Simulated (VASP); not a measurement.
OSZICAR of a VASP run on Yb (fcc):

File OSZICAR:
```
       N       E                     dE             d eps       ncg     rms          rms(c)
DAV:   1    -0.302299984551E+02   -0.30230E+02   -0.41564E+03   976   0.755E+02
DAV:   2    -0.335481980654E+02   -0.33182E+01   -0.32773E+01  1192   0.442E+01
DAV:   3    -0.335672630797E+02   -0.19065E-01   -0.18906E-01  1184   0.362E+00
DAV:   4    -0.335672963410E+02   -0.33261E-04   -0.33261E-04  1288   0.144E-01
DAV:   5    -0.335672964037E+02   -0.62668E-07   -0.62755E-07  1176   0.454E-03    0.950E+00
DAV:   6    -0.333473789558E+02    0.21992E+00   -0.36706E-01   896   0.554E+00    0.541E+00
DAV:   7    -0.335233774693E+02   -0.17600E+00   -0.79469E-02   896   0.330E+00    0.151E-01
DAV:   8    -0.333637859594E+02    0.15959E+00   -0.49368E-02   928   0.245E+00    0.842E-02
DAV:   9    -0.334812722914E+02   -0.11749E+00   -0.40655E-02   904   0.146E+00    0.983E-02
DAV:  10    -0.334794159583E+02    0.18563E-02   -0.31109E-04  1232   0.182E-01    0.596E-02
DAV:  11    -0.334588906239E+02    0.20525E-01   -0.44178E-03   896   0.603E-01    0.196E-01
DAV:  12    -0.334586336461E+02    0.25698E-03   -0.74969E-05  1296   0.842E-02    0.217E-01
DAV:  13    -0.334585094021E+02    0.12424E-03   -0.12762E-04   928   0.844E-02    0.177E-01
DAV:  14    -0.334585681652E+02   -0.58763E-04   -0.15851E-04   984   0.116E-01    0.738E-02
DAV:  15    -0.334585797458E+02   -0.11581E-04   -0.10732E-05  1024   0.333E-02    0.113E-01
DAV:  16    -0.334585827328E+02   -0.29871E-05   -0.20088E-07   608   0.408E-03    0.111E-01
DAV:  17    -0.334585650934E+02    0.17639E-04   -0.41425E-05   896   0.442E-02    0.868E-02
DAV:  18    -0.334585747289E+02   -0.96355E-05   -0.21368E-05  1048   0.400E-02    0.307E-02
DAV:  19    -0.334585771985E+02   -0.24696E-05   -0.30248E-06   944   0.141E-02    0.169E-02
DAV:  20    -0.334585743295E+02    0.28690E-05   -0.17263E-06   936   0.100E-02    0.823E-03
DAV:  21    -0.334585757571E+02   -0.14276E-05   -0.26881E-07   448   0.559E-03    0.110E-03
DAV:  22    -0.334585740336E+02    0.17235E-05   -0.47296E-07   456   0.469E-03    0.663E-04
DAV:  23    -0.334585744660E+02   -0.43240E-06   -0.18489E-08   448   0.122E-03
   1 F= -.33458574E+02 E0= -.33458369E+02  d E =-.334586E+02
       N       E                     dE             d eps       ncg     rms          rms(c)
DAV:   1    -0.334586674536E+02   -0.93420E-04   -0.15268E-03   928   0.339E-01    0.399E-02
DAV:   2    -0.334586115783E+02    0.55875E-04   -0.50441E-05   968   0.686E-02    0.233E-02
DAV:   3    -0.334585834733E+02    0.28105E-04   -0.72124E-05  1008   0.711E-02    0.896E-03
DAV:   4    -0.334585876235E+02   -0.41502E-05   -0.13737E-06   872   0.117E-02    0.753E-03
DAV:   5    -0.334585842932E+02    0.33303E-05   -0.21805E-06   896   0.155E-02    0.269E-03
DAV:   6    -0.334585903801E+02   -0.60869E-05   -0.22624E-06   904   0.154E-02    0.239E-04
DAV:   7    -0.334585898108E+02    0.56926E-06   -0.31838E-08   448   0.171E-03
   2 F= -.33458590E+02 E0= -.33458392E+02  d E =-.153448E-04
```

Q: Which electronic solver shows in the log?

A: It is blocked Davidson (ALGO = Normal, or the opening steps of other solvers). The INCAR had ALGO = Normal.

Q: Can the final energy be trusted as converged?

A: Self-consistency was reached. It stopped with EDIFF = 1E-6, NELM = 100, NSW = 60 and EDIFFG = -0.01 after 2 ionic steps (r2SCAN meta-GGA, plane waves, VASP's PBE PAW potentials (set 64)). The 4f electrons are frozen in the core of the lanthanide potential, so the filled, non-magnetic 4f shell of divalent Yb is missing from the bands.

The solid is elemental Yb, a metal, in the fcc structure. This run relaxes it. Symmetry was kept, so distortions that lower it aren't found. The start is the result of an earlier pass.
